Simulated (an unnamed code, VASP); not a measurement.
# Cross-check of PtS2 between VASP and the unnamed code, part 2 of 3

One calculation is typed for both programs; each brings its own data sets. How far apart do they land? The cell is generated by rule, not measured, and may not be a known phase. The cell is taken from a series of runs on this material, whose earlier steps may have relaxed, scaled, displaced or heated it; both programs get it as it stands.

VASP 6.6.1 and the unnamed code.

So far: Starting point; the unnamed code: zone-centre phonons, PBE.

## (3) VASP: zone-centre phonons, PBE

Level of this step: PBE; plane waves and PAW (Pt, S); invented cell (VASP).

The same cell, functional, mesh and smearing now go to VASP, with its own data sets.

Lines of VASP's logs that name or quote its potential files are left out.

INCAR reads:

```
SYSTEM = PtS2
PREC = Accurate
ENCUT = 500
EDIFF = 1E-08
NELM = 120
ISMEAR = 1
SIGMA = 0.15
LREAL = .FALSE.
ALGO = Normal
GGA = PE
NBANDS = 28
LASPH = .TRUE.
LORBIT = 11
LWAVE = .FALSE.
LCHARG = .FALSE.
ISIF = 2
IBRION = 8
GGA_COMPAT = .FALSE.
KPAR = 2
```

POSCAR reads:

```
PtS2
1.0
    5.4509941254      0.0000000000      0.0000000000
    0.0000000000      5.4509941254      0.0000000000
    0.0000000000      0.0000000000      3.8209341452
Pt S
2 4
Direct
    0.0000000000      0.0000000000      0.0000000000
    0.5000000000      0.5000000000      0.5000000000
    0.3099708070      0.3099708070      0.0000000000
    0.6900291930      0.6900291930      0.0000000000
    0.8099708070      0.1900291930      0.5000000000
    0.1900291930      0.8099708070      0.5000000000
```

KPOINTS reads:

```
Automatic mesh
0
Gamma
6 6 8
0 0 0
```

The projector-augmented-wave data sets are Pt and S (PBE family, release 64).

Started as:

```sh
> mpirun -np 2 vasp_std
```

Output:

```text
[banner, memory and clock lines left out]
running    2 mpi-ranks, on    1 nodes
 distrk:  each k-point on    1 cores,    2 groups
 distr:  one band on    1 cores,    1 groups

 POSCAR found type information on POSCAR PtS
 POSCAR found :  2 types and       6 ions
 LDA part: xc-table for (Slater+PW92), standard interpolation
 POSCAR, INCAR and KPOINTS ok, starting setup
 FFT: planning ... GRIDC
 FFT: planning ... GRID_SOFT
 FFT: planning ... GRID
 WAVECAR not read
 entering main loop
       N       E                     dE             d eps       ncg     rms          rms(c)
DAV:   1     0.255872248854E+03    0.25587E+03   -0.20309E+04  2800   0.137E+03
DAV:   2    -0.155981529679E+02   -0.27147E+03   -0.26410E+03  3420   0.270E+02
DAV:   3    -0.319408742141E+02   -0.16343E+02   -0.15889E+02  3288   0.656E+01
DAV:   4    -0.323279516690E+02   -0.38708E+00   -0.38575E+00  3408   0.112E+01
DAV:   5    -0.323361124122E+02   -0.81607E-02   -0.81578E-02  3304   0.161E+00    0.244E+01
DAV:   6    -0.299304876295E+02    0.24056E+01   -0.26139E+01  3024   0.374E+01    0.214E+01
DAV:   7    -0.288632782930E+02    0.10672E+01   -0.47387E+00  2956   0.176E+01    0.921E+00
DAV:   8    -0.288490048982E+02    0.14273E-01   -0.47729E-01  3108   0.336E+00    0.270E+00
DAV:   9    -0.288333415620E+02    0.15663E-01   -0.46217E-02  3136   0.175E+00    0.784E-01
DAV:  10    -0.288332905722E+02    0.50990E-04   -0.60497E-03  3092   0.442E-01    0.285E-01
DAV:  11    -0.288332099497E+02    0.80623E-04   -0.11946E-03  3092   0.233E-01    0.542E-02
DAV:  12    -0.288331971086E+02    0.12841E-04   -0.19943E-04  3100   0.111E-01    0.127E-02
DAV:  13    -0.288331958942E+02    0.12144E-05   -0.95312E-06  3148   0.203E-02    0.474E-03
DAV:  14    -0.288331960744E+02   -0.18013E-06   -0.10887E-06  3316   0.665E-03    0.208E-03
DAV:  15    -0.288331960197E+02    0.54692E-07   -0.46641E-08  3136   0.133E-03    0.132E-03
DAV:  16    -0.288331959905E+02    0.29213E-07   -0.15291E-08  1820   0.804E-04    0.287E-04
DAV:  17    -0.288331959795E+02    0.10972E-07   -0.23922E-09  1512   0.317E-04    0.111E-04
DAV:  18    -0.288331959815E+02   -0.19813E-08   -0.51653E-10  1508   0.153E-04
   1 F= -.28833196E+02 E0= -.28832424E+02  d E =-.231634E-02
 Linear response reoptimize wavefunctions to high precision
DAV:   1    -0.288331959851E+02   -0.36734E-08   -0.86005E-11  1500   0.558E-05
DAV:   2    -0.288331959851E+02    0.00000E+00   -0.24043E-11  1496   0.219E-05
 Linear response DOF=           4
 Linear response progress:
  Degree of freedom:   1/  4
       N       E                     dE             d eps       ncg     rms          rms(c)
RMM:   1    -0.270617080835E+00   -0.27062E+00   -0.27227E-01  9963   0.286E+00
RMM:   2    -0.261484320306E+00    0.91328E-02   -0.99819E-03  8438   0.518E-01    0.227E-01
RMM:   3    -0.261199360059E+00    0.28496E-03   -0.92517E-04  8933   0.140E-01    0.140E-01
RMM:   4    -0.261425143881E+00   -0.22578E-03   -0.41032E-04  8941   0.893E-02    0.613E-02
RMM:   5    -0.261629507265E+00   -0.20436E-03   -0.64662E-05  9029   0.359E-02    0.226E-02
RMM:   6    -0.261686237413E+00   -0.56730E-04   -0.22767E-05  8968   0.197E-02    0.428E-03
RMM:   7    -0.261685643616E+00    0.59380E-06   -0.31044E-07  9122   0.446E-03    0.173E-03
RMM:   8    -0.261669524033E+00    0.16120E-04   -0.11075E-07  9242   0.122E-03    0.605E-04
RMM:   9    -0.261666346577E+00    0.31775E-05    0.45692E-08  9164   0.671E-04    0.229E-04
RMM:  10    -0.261666074131E+00    0.27245E-06   -0.66404E-08  9240   0.278E-04    0.126E-04
RMM:  11    -0.261665722162E+00    0.35197E-06   -0.44357E-08  9201   0.143E-04    0.548E-05
RMM:  12    -0.261665576445E+00    0.14572E-06    0.46681E-08  9304   0.789E-05    0.269E-05
RMM:  13    -0.261665632259E+00   -0.55813E-07    0.73600E-08  9181   0.432E-05    0.144E-05
RMM:  14    -0.261665690702E+00   -0.58443E-07    0.18957E-09  9373   0.215E-05    0.563E-06
RMM:  15    -0.261665702128E+00   -0.11427E-07    0.11674E-08  9497   0.121E-05    0.215E-06
RMM:  16    -0.261665708422E+00   -0.62931E-08    0.21759E-09  9112   0.790E-06    0.780E-07
 first order change of Fermi-energy  -0.32448E-03
 force on displaced ion       1 direction 1 :  -7.411   3.634   0.000
 Linear response progress:
  Degree of freedom:   2/  4
       N       E                     dE             d eps       ncg     rms          rms(c)
RMM:   1    -0.258989029062E+00   -0.25899E+00   -0.26437E-01  6479   0.279E+00
RMM:   2    -0.249227524857E+00    0.97615E-02   -0.95015E-03  5475   0.480E-01    0.220E-01
RMM:   3    -0.249068247184E+00    0.15928E-03   -0.43225E-04  5633   0.105E-01    0.141E-01
RMM:   4    -0.249481857648E+00   -0.41361E-03   -0.54185E-04  5649   0.107E-01    0.233E-02
RMM:   5    -0.249485344265E+00   -0.34866E-05   -0.49925E-05  5581   0.335E-02    0.128E-02
RMM:   6    -0.249507102323E+00   -0.21758E-04   -0.19424E-06  5860   0.870E-03    0.514E-03
RMM:   7    -0.249513520335E+00   -0.64180E-05   -0.86721E-07  5791   0.394E-03    0.144E-03
RMM:   8    -0.249500599161E+00    0.12921E-04    0.27258E-07  5932   0.133E-03    0.759E-04
RMM:   9    -0.249496163708E+00    0.44355E-05   -0.21441E-07  5890   0.647E-04    0.307E-04
RMM:  10    -0.249493601180E+00    0.25625E-05   -0.44853E-08  5814   0.577E-04    0.130E-04
RMM:  11    -0.249493045403E+00    0.55578E-06   -0.26346E-07  5760   0.245E-04    0.268E-05
RMM:  12    -0.249493126076E+00   -0.80672E-07   -0.26679E-08  6102   0.627E-05    0.119E-05
RMM:  13    -0.249493165498E+00   -0.39422E-07   -0.23038E-08  5918   0.276E-05    0.600E-06
RMM:  14    -0.249493199778E+00   -0.34280E-07   -0.91207E-09  6031   0.188E-05    0.224E-06
RMM:  15    -0.249493205076E+00   -0.52980E-08   -0.10866E-08  5674   0.116E-05    0.529E-07
 first order change of Fermi-energy  -0.23753E-03
 force on displaced ion       1 direction 3 :  -0.000  -0.000 -15.597
 Linear response progress:
  Degree of freedom:   3/  4
       N       E                     dE             d eps       ncg     rms          rms(c)
RMM:   1    -0.116762306017E+00   -0.11676E+00    0.11118E-02 13245   0.168E+00
RMM:   2    -0.113988860000E+00    0.27734E-02   -0.31853E-03  8701   0.274E-01    0.219E-01
RMM:   3    -0.114205224311E+00   -0.21636E-03   -0.21327E-04  8996   0.692E-02    0.145E-01
RMM:   4    -0.114424719946E+00   -0.21950E-03   -0.18531E-04  8937   0.556E-02    0.570E-02
RMM:   5    -0.114485075499E+00   -0.60356E-04   -0.47772E-05  8855   0.359E-02    0.191E-02
RMM:   6    -0.114491330712E+00   -0.62552E-05   -0.57859E-06  9042   0.880E-03    0.649E-03
RMM:   7    -0.114474298691E+00    0.17032E-04    0.34063E-08  9068   0.456E-03    0.240E-03
RMM:   8    -0.114476624820E+00   -0.23261E-05    0.54995E-08  9143   0.140E-03    0.127E-03
RMM:   9    -0.114478986565E+00   -0.23617E-05    0.29584E-07  9067   0.769E-04    0.377E-04
RMM:  10    -0.114478618796E+00    0.36777E-06    0.31404E-07  9315   0.271E-04    0.121E-04
RMM:  11    -0.114478989986E+00   -0.37119E-06    0.22860E-08  9199   0.133E-04    0.313E-05
RMM:  12    -0.114479097050E+00   -0.10706E-06    0.27185E-08  9635   0.406E-05    0.155E-05
RMM:  13    -0.114479083458E+00    0.13592E-07    0.15359E-07  9341   0.215E-05    0.739E-06
RMM:  14    -0.114479072109E+00    0.11349E-07    0.13711E-07  9348   0.151E-05    0.296E-06
RMM:  15    -0.114479091604E+00   -0.19495E-07    0.13343E-07  8725   0.817E-06    0.889E-07
RMM:  16    -0.114479095914E+00   -0.43100E-08    0.15079E-07  6777   0.643E-06    0.328E-07
RMM:  17    -0.114479094379E+00    0.15346E-08    0.14352E-07  2714   0.564E-06    0.961E-08
 first order change of Fermi-energy  -0.35878E-02
 force on displaced ion       3 direction 1 :  -5.637  -7.994   0.000
 Linear response progress:
  Degree of freedom:   4/  4
       N       E                     dE             d eps       ncg     rms          rms(c)
RMM:   1    -0.105493026521E+00   -0.10549E+00    0.18641E-02 11173   0.169E+00
RMM:   2    -0.101919270856E+00    0.35738E-02   -0.32709E-03  7660   0.275E-01    0.162E-01
RMM:   3    -0.101971279980E+00   -0.52009E-04   -0.10026E-04  7923   0.494E-02    0.919E-02
RMM:   4    -0.102087571480E+00   -0.11629E-03   -0.43084E-05  7929   0.294E-02    0.873E-03
RMM:   5    -0.102065924517E+00    0.21647E-04   -0.18998E-06  8085   0.704E-03    0.503E-03
RMM:   6    -0.102052252594E+00    0.13672E-04   -0.74694E-07  8006   0.396E-03    0.223E-03
RMM:   7    -0.102050737861E+00    0.15147E-05    0.45021E-07  8057   0.118E-03    0.103E-03
RMM:   8    -0.102054141987E+00   -0.34041E-05   -0.11075E-07  8037   0.645E-04    0.437E-04
RMM:   9    -0.102054658131E+00   -0.51614E-06    0.31413E-07  8147   0.295E-04    0.146E-04
RMM:  10    -0.102054322148E+00    0.33598E-06    0.35658E-07  8268   0.105E-04    0.553E-05
RMM:  11    -0.102054140709E+00    0.18144E-06    0.49025E-07  8113   0.689E-05    0.262E-05
RMM:  12    -0.102054221577E+00   -0.80868E-07    0.46387E-07  8431   0.366E-05    0.692E-06
RMM:  13    -0.102054236273E+00   -0.14697E-07    0.52070E-07  8369   0.216E-05    0.361E-06
RMM:  14    -0.102054225374E+00    0.10900E-07    0.50691E-07  8090   0.192E-05    0.108E-06
RMM:  15    -0.102054221975E+00    0.33991E-08    0.50597E-07  6316   0.154E-05    0.517E-07
RMM:  16    -0.102054224523E+00   -0.25482E-08    0.49802E-07  4128   0.149E-05    0.135E-07
RMM:  17    -0.102054225558E+00   -0.10357E-08    0.50263E-07  1867   0.145E-05    0.772E-08
 first order change of Fermi-energy   0.20235E-03
 force on displaced ion       3 direction 3 :  -0.024  -0.024 -10.386
 Linear response finished
```

[end of part 2 of 3]

[Lines on the potential files, build, host, timing and source positions are cut from VASP's logs without a mark.]

[Logs are printed without paths, hosts, clocks, repeated set-up lines and the standing remarks that a program may print on its own settings, such as how far it seeks lower states.]

[Hosts, paths, dates, database ids (printed as entryN), source tags and the programs' standing remarks are cut or masked in the printed files.]

[VASP runs that did not converge can be left out without a line of their own.]
